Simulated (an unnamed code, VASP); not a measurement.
## As (zigzag As chain) in two plane-wave programs

One calculation is typed for both programs; each brings its own data sets. How far apart do they land? Of the first pair: The structure shown is the start of the unnamed-code relaxation below; VASP solves that cell, so the two are compared at the walk's first step.

Program: the unnamed code. Level of theory: plane waves, with VASP 6.6.1 beside it; PBE. Results are calculated unless marked as measured.

## (1) The starting structure

The cell holds 2 atoms: 2 As. Cell: a = 9.000 Å, b = 7.500 Å, c = 3.993 Å, α = 90.0°, β = 90.0°, γ = 90.0°. Vacuum lies along a and b. The structure's axis is c.

## (2) the unnamed code: relaxation, PBE

The unnamed code runs on its default PAW (the set named soft_2) files.

The two programs are compared at the cell with which this relaxation starts, whose forces are those of its first step.

input.yaml reads:

```yaml
crystal:
  lattice:
    - [9.0, 0.0, 0.0]
    - [0.0, 7.5, 0.0]
    - [0.0, 0.0, 3.9926890149]
  atoms:
    - { symbol: As, position: [0.441029155, 0.5, 0.0], spin: 0.3 }
    - { symbol: As, position: [0.558970845, 0.5, 0.5], spin: 0.3 }
magnetization:
  spin_polarized: true
kpoints:
  mp_grid: { grid: [1, 1, 21] }
scf:
  occupations: { method: fermi_dirac, width: 0.05 }
hamiltonian:
  xc: pbe
relax:
  cell: { fix: [a, b, alpha, beta, gamma] }
  max_steps: 60
```

Command:

```console
$ dft run input.yaml --threads 4 --pin off --max-ram 8192MiB --backend cpu --events-out ev --progress --plain --runs-dir out
```

Numbers of over 12 decimals in the logs are rounded to 6 here.

The log of the run:

```text
Engine: dft, aarch64-unknown-linux-gnu
Pseudopotentials: kind: paw
Pseudopotential: As, paw, valence charge 15, recommended cutoff 420 eV (normal), As.paw
Functional definition: PBE
  parameter kappa = 0.804
  parameter beta = 0.066725
  exchange = pbe_x(kappa = kappa, mu = beta*pi^2/3)
  correlation = pbe_c(beta = beta)
Crystal: 2 atoms, lattice volume = 269.507 Å³
Basis set: ecut = 420 eV, 5275 PW (Γ), exchange–correlation on 128×108×54 points (8 copies of the dense FFT grid, shifted against one another)
Bands: 20, of which v1, the nominal top of the filled ones, is band 15 counted from 1 (14 counted from 0)
Symmetry: 8 space group operations
Space group: Pmma (ITA 51), of the structure as read, at distance tolerance 6.5e-5 Å
Magnetic group: BNS 51.289 (UNI 387), of the structure as read, at distance tolerance 6.5e-5 Å
k-points: 11 of 21
Non-local potential: As, projectors of the file, l = 0: 2, l = 1: 2, l = 2: 3, l = 3: 1
PAW form: soft (Blöchl's): semilocal exchange-correlation on the pseudo side does not see the compensation charge
PAW one-centre angular grid: As, 590 points (default); XC on 64 Gauss nodes
Initial density: superposition of atomic densities (neutral atoms: chi_scale 0, normalization atom)
Starting moments: Σ|m| = 0.6 μB on 2 of 2 sites
Initial wavefunctions: pseudopotential atomic-orbital guess
Functional: x = pbe(κ = 0.804, μ = 0.219515), c = pbe(β = 0.066725)
iter 1 solved again at ethr=8.69e-4 eV; its pass at ethr=3.10e-3 eV (dr2=2.61e-1 eV) is discarded
SCF iter   1: F=—  HF=-9710.374856 eV  |F-HF|=—  |Δ(HF+E_count)|=         —  Δρ=1.04e-2 (↑1.04e-2 ↓1.04e-2)  dr2=2.65e-1  dr2_m=2.20e-1  M=0.125 μB ∫|m|=0.126 μB  β_m=0.30  ethr=8.69e-4  ⟨swp⟩=1.0  Hψ=2893  notcnv=0
preconditioner: auto → LDOS  [metal: Δε(μ)=0.013 eV  Ē_g=8.036 eV  σ=0.050 eV  W_gap=0.06  n_scr=30 (ndim 8)  ℏωp=6.5 eV  f_vac=0.696  D(μ)=2.19/eV (n_scr^D=8)]
spin=Collinear: LDOS preconditioning applied to the charge; magnetization (m = ρ↑ − ρ↓) channel mixes plain (no charge-response kernel on spin).
SCF iter   2: F=—  HF=-9710.350750 eV  |F-HF|=—  |Δ(HF+E_count)|=   2.41e-2  Δρ=7.31e-3 (↑7.30e-3 ↓7.31e-3)  dr2=1.39e-1  dr2_m=1.09e-1  M=0.108 μB ∫|m|=0.109 μB  β_m=0.30  ethr=8.69e-4  ⟨swp⟩=2.0  Hψ=524  notcnv=0
SCF iter   3: F=—  HF=-9710.319499 eV  |F-HF|=—  |Δ(HF+E_count)|=   3.13e-2  Δρ=4.83e-3 (↑4.72e-3 ↓4.83e-3)  dr2=8.72e-3  dr2_m=5.44e-2  M=0.079 μB ∫|m|=0.079 μB  β_m=0.30  ethr=4.64e-4  ⟨swp⟩=3.1  Hψ=740  notcnv=0
SCF iter   4: F=—  HF=-9710.324903 eV  |F-HF|=—  |Δ(HF+E_count)|=   5.40e-3  Δρ=3.38e-3 (↑3.26e-3 ↓3.38e-3)  dr2=3.03e-3  dr2_m=2.69e-2  M=0.073 μB ∫|m|=0.074 μB  β_m=0.30  ethr=2.91e-5  ⟨swp⟩=2.0  Hψ=683  notcnv=0
SCF iter   5: F=—  HF=-9710.326508 eV  |F-HF|=—  |Δ(HF+E_count)|=   1.61e-3  Δρ=2.38e-3 (↑2.30e-3 ↓2.38e-3)  dr2=4.92e-4  dr2_m=1.34e-2  M=0.063 μB ∫|m|=0.063 μB  β_m=0.30  ethr=1.01e-5  ⟨swp⟩=2.0  Hψ=613  notcnv=0
SCF iter   6: F=—  HF=-9710.327607 eV  |F-HF|=—  |Δ(HF+E_count)|=   1.10e-3  Δρ=1.65e-3 (↑1.65e-3 ↓1.65e-3)  dr2=2.80e-5  dr2_m=6.71e-3  M=0.054 μB ∫|m|=0.054 μB  β_m=0.30  ethr=1.64e-6  ⟨swp⟩=2.5  Hψ=720  notcnv=0
SCF iter   7: F=—  HF=-9710.328206 eV  |F-HF|=—  |Δ(HF+E_count)|=   5.99e-4  Δρ=1.17e-3 (↑1.17e-3 ↓1.17e-3)  dr2=4.23e-6  dr2_m=3.37e-3  M=0.047 μB ∫|m|=0.047 μB  β_m=0.30  ethr=9.33e-8  ⟨swp⟩=2.6  Hψ=721  notcnv=0
Mixer restart at iter 7: flushing history
spin-set hold released at iteration 7 (site moments contracting): the magnetisation degrees of freedom join the quasi-Newton model from the next iteration; the mixer history was flushed
SCF iter   8: F=—  HF=-9710.328520 eV  |F-HF|=—  |Δ(HF+E_count)|=   3.14e-4  Δρ=8.30e-4 (↑8.30e-4 ↓8.28e-4)  dr2=2.46e-6  dr2_m=1.70e-3  M=0.041 μB ∫|m|=0.042 μB  β_m=0.65  ethr=1.41e-8  ⟨swp⟩=2.0  Hψ=764  notcnv=0
SCF iter   9: F=—  HF=-9710.328959 eV  |F-HF|=—  |Δ(HF+E_count)|=   4.39e-4  Δρ=7.93e-5 (↑7.93e-5 ↓7.92e-5)  dr2=1.39e-7  dr2_m=1.55e-5  M=0.021 μB ∫|m|=0.021 μB  β_m=0.82  ethr=8.18e-9  ⟨swp⟩=3.0  Hψ=846  notcnv=0
SCF iter  10: F=—  HF=-9710.329009 eV  |F-HF|=—  |Δ(HF+E_count)|=   5.04e-5  Δρ=5.38e-5 (↑5.38e-5 ↓5.20e-5)  dr2=1.71e-7  dr2_m=6.90e-6  M=0.015 μB ∫|m|=0.015 μB  β_m=0.91  ethr=4.64e-10  ⟨swp⟩=3.2  Hψ=906  notcnv=0
SCF iter  11: F=—  HF=-9710.329044 eV  |F-HF|=—  |Δ(HF+E_count)|=   3.44e-5  Δρ=1.73e-5 (↑1.17e-5 ↓1.73e-5)  dr2=1.16e-6  dr2_m=3.67e-7  M=0.003 μB ∫|m|=0.003 μB  β_m=0.84  ethr=4.64e-10  ⟨swp⟩=4.6  Hψ=1145  notcnv=0
SCF iter  12: F=—  HF=-9710.329045 eV  |F-HF|=—  |Δ(HF+E_count)|=   1.36e-6  Δρ=6.92e-6 (↑6.92e-6 ↓5.56e-6)  dr2=5.26e-8  dr2_m=8.82e-8  M=0.001 μB ∫|m|=0.001 μB  β_m=0.90  ethr=3.33e-10  ⟨swp⟩=2.5  Hψ=1746  notcnv=0
SCF iter  13: F=—  HF=-9710.329045 eV  |F-HF|=—  |Δ(HF+E_count)|=   4.84e-7  Δρ=1.30e-6 (↑1.30e-6 ↓1.11e-6)  dr2=5.63e-10  dr2_m=3.44e-9  M=0.000 μB ∫|m|=0.000 μB  β_m=0.95  ethr=1.75e-10  ⟨swp⟩=4.8  Hψ=1424  notcnv=0
[...]
the starting moments were not kept: the SCF closed with an absolute magnetisation of 1.0e-6 μB, where they sum to 0.6 μB in size (2 sites). That is at most 0.1 of that sum. Measured as dr2_m measures the in/out step, that magnetisation stands 1.0e-13 eV from none, at or under the dr2_threshold of 3.1e-8 eV: it is no larger than a step whose dr2_m would equal this threshold.
SCF 6 converged in 7 iterations: F = -9711.409292 eV  dr2 = 2.67e-12
relax step   6: F+E_penalty+E_count = -9711.40929239 eV  Δ(F+E_penalty+E_count) = +1.836e-4 eV  max|allowed force component| = 4.584e-2 eV/Å  Δτ_max = 0.0042 Å  P = +0.038 GPa  Ω = 231.924 Å³  energy of the carried Pulay correction = +9.265e-4 eV  fix = [a, b, alpha, beta, gamma]  (7 SCF iters, dr2 threshold 3.05e-8 eV, rejected (line search))
[...]
relax step   7: F+E_penalty+E_count = -9711.40973756 eV  Δ(F+E_penalty+E_count) = -2.616e-4 eV  max|allowed force component| = 5.358e-4 eV/Å  Δτ_max = 0.0012 Å  P = +0.012 GPa  Ω = 232.841 Å³  energy of the carried Pulay correction = +9.022e-4 eV  fix = [a, b, alpha, beta, gamma]  reactions: a -0.079, b +0.120 GPa  (7 SCF iters, accepted)
[...]
relax step   8: F+E_penalty+E_count = -9711.40918045 eV  Δ(F+E_penalty+E_count) = +5.571e-4 eV  max|allowed force component| = 6.551e-4 eV/Å  Δτ_max = 0.0000 Å  P = +0.011 GPa  Ω = 232.841 Å³  fix = [a, b, alpha, beta, gamma]  reactions: a -0.079, b +0.119 GPa  stress off target by 8.32e-3 GPa on what of the cell is left free  SCF on the basis re-selected at this cell (its energy is not comparable with the rows above)  (6 SCF iters)
basis re-selected at this cell: Δ(F+E_penalty+E_count) = +5.571e-4 eV, ΔP = -0.001 GPa vs the last step (what re-selecting the basis moved, of the pressure what is left beyond the Pulay correction that the steps carried, after the strain that the cell walked since its last selection, with what the two solves' SCF thresholds leave and, on support functions, any second-order correction that the steps lacked; it is no measure of the basis error at this ecutwfc). The dense FFT grid was sized anew with the basis: this SCF ran on 64×54×24 points, the steps before it on 64×54×27, so part of this shift can come from that change (see relax.cell in the input reference). [rest of the remark cut]
SCF converged after 6 iterations
Magnetization: 0.0000 μB (15.0000 up, 15.0000 down)
Absolute magnetization: 0.0000 μB (∫|ρ↑−ρ↓|, with the PAW one-centre terms)
Spin contamination: 0.0000 ħ² per cell (⟨S²⟩ above its minimum at these occupations)
Per-site moments (μB) at R_I (Å): [(1.330154336262718e-10, 0.971755), (1.3301534007151601e-10, 0.971755)]
Free energy (F): -9711.409180 eV
Harris-Foulkes:  -9711.409180 eV  (|F-HF|=1.82e-12)
Internal energy: -9711.407435 eV  (E = F + TS)
E sigma→0 (E₀):  -9711.408308 eV
Entropy (-TS):   -0.001745 eV (-0.873 meV/atom)
Fermi energy:    -2.303154 eV
--- Per-component energies (eV) ---
  E_band       = -822.996944
  E_kinetic    = 202.919245
  E_local      = -8595.402335  (includes V_loc(G=0)·N_el)
  E_nonlocal   = -1341.558508
  E_hartree    = 4300.133541
  E_xc         = -156.394961
  E_vxc        = -155.421653  (∫ρ·V_xc dr)
  E_paw        = -3669.058860  (= ΣΔE_a)
  E_vpaw       = 466.199205  (= ΣTr[D̂ρ^β])
  E_aug_tail   = 0.000017  (compensation charges beyond the density's cutoff)
  E_ewald      = -452.045575
  E_smearing   = -0.001745  (= −TS)
  E_closure    = 0.000000  (closes the sum)
  Σ components = -9711.409180   (vs F -9711.409180, Δ=0.00e0)
--- Forces (eV/Å), atoms counted from 1 ---
  atom   1  As    -0.00065511     0.00000000     0.00000000
  atom   2  As     0.00065511     0.00000000     0.00000000
  max |Σ_I F_I| component: 1.08e-19 eV/Å
--- Stress (GPa, compression-positive) ---
       -0.079497       0.000000       0.000000
        0.000000       0.119409       0.000000
        0.000000       0.000000      -0.008316
  P = ⅓ Tr σ = 0.0105 GPa (0.105 kbar)
--- Relaxed structure (7 steps of the walk, 6 accepted, 1 SCFs on fresh bases) ---
  F+E_penalty+E_count = -9711.40918045 eV   max|allowed force component| = 6.551e-4 eV/Å   (the final SCF, on the basis selected at the relaxed cell)
  cell:  # Å, volume = 232.8409 Å³
    - [9.0, 0.0, 0.0]
    - [0.0, 7.5, 0.0]
    - [0.0, 0.0, 3.449496]
  atoms:
    - { symbol: As, position: [0.410853, 0.5, 0.0] }
    - { symbol: As, position: [0.589147, 0.5, 0.5] }
```

The job ended after 17 s (4 threads of Arm Neoverse V2, shared host).

## (3) VASP: single point, PBE, start cell, pair 1

The same cell, functional, mesh and smearing now go to VASP, with its own data sets.

Lines of VASP's logs that name or quote its potential files are left out.

INCAR reads:

```
SYSTEM = As
PREC = Accurate
ENCUT = 400
EDIFF = 1E-06
NELM = 200
ISMEAR = -1
SIGMA = 0.05
LREAL = .FALSE.
ALGO = Normal
GGA = PE
NBANDS = 12
ISPIN = 2
MAGMOM = 0 0
LORBIT = 11
LWAVE = .FALSE.
LCHARG = .FALSE.
ISIF = 2
LASPH = .TRUE.
GGA_COMPAT = .FALSE.
```

POSCAR reads:

```
As
1.0
    9.0000000000      0.0000000000      0.0000000000
    0.0000000000      7.5000000000      0.0000000000
    0.0000000000      0.0000000000      3.9926890000
As
2
Direct
    0.4410291111      0.5000000000      0.0000000000
    0.5589708889      0.5000000000      0.5000001252
```

KPOINTS reads:

```
Automatic mesh
0
Gamma
1 1 21
0 0 0
```

Potentials, in the order of the species: As (PBE family, release 64).

Command:

```console
$ mpirun -np 1 vasp_std
```

The log of the run:

```text
[banner, memory and clock lines left out]
running    1 mpi-ranks, on    1 nodes
 distrk:  each k-point on    1 cores,    1 groups
 distr:  one band on    1 cores,    1 groups

 POSCAR found type information on POSCAR As
 POSCAR found :  1 types and       2 ions
 LDA part: xc-table for (Slater+PW92), standard interpolation
 POSCAR, INCAR and KPOINTS ok, starting setup
 FFT: planning ... GRIDC
 FFT: planning ... GRID_SOFT
 FFT: planning ... GRID
 WAVECAR not read
 entering main loop
       N       E                     dE             d eps       ncg     rms          rms(c)
DAV:   1     0.509076212183E+02    0.50908E+02   -0.25101E+03   528   0.434E+02
DAV:   2    -0.133806704690E+01   -0.52246E+02   -0.49499E+02   756   0.854E+01
DAV:   3    -0.734026883451E+01   -0.60022E+01   -0.58635E+01   684   0.348E+01
DAV:   4    -0.747521790929E+01   -0.13495E+00   -0.13486E+00   672   0.633E+00
DAV:   5    -0.747640649170E+01   -0.11886E-02   -0.11886E-02   748   0.547E-01    0.348E+00
DAV:   6    -0.741412734933E+01    0.62279E-01   -0.47230E-02   660   0.913E-01    0.201E+00
DAV:   7    -0.738145385023E+01    0.32673E-01   -0.78768E-02   692   0.116E+00    0.173E-01
DAV:   8    -0.738024936088E+01    0.12045E-02   -0.14761E-03   652   0.222E-01    0.645E-02
DAV:   9    -0.738021474291E+01    0.34618E-04   -0.22226E-04   600   0.814E-02    0.407E-02
DAV:  10    -0.738049657047E+01   -0.28183E-03   -0.11014E-04   560   0.493E-02    0.282E-02
DAV:  11    -0.738082825455E+01   -0.33168E-03   -0.14149E-04   528   0.548E-02    0.122E-02
DAV:  12    -0.738113002503E+01   -0.30177E-03   -0.57757E-05   612   0.390E-02    0.703E-03
DAV:  13    -0.738137324184E+01   -0.24322E-03   -0.17503E-05   624   0.226E-02    0.374E-03
DAV:  14    -0.738142729355E+01   -0.54052E-04   -0.39244E-06   636   0.969E-03    0.185E-03
DAV:  15    -0.738144888200E+01   -0.21588E-04   -0.15591E-06   568   0.560E-03    0.125E-03
DAV:  16    -0.738145547339E+01   -0.65914E-05   -0.13255E-06   628   0.448E-03    0.424E-04
DAV:  17    -0.738145549835E+01   -0.24960E-07   -0.29110E-08   640   0.100E-03
   1 F= -.73814555E+01 E0= -.73728203E+01  d E =-.172703E-01  mag=    -0.0000
```

(Part 1 of 2 ends here.)

[Lines on the potential files, build, host, timing and source positions are cut from VASP's logs without a mark.]

[Logs are printed without paths, hosts, clocks, repeated set-up lines and the standing remarks that a program may print on its own settings, such as how far it seeks lower states.]

[Hosts, paths, dates, database ids (printed as entryN), source tags and the programs' standing remarks are cut or masked in the printed files.]

[VASP runs that did not converge can be left out without a line of their own.]
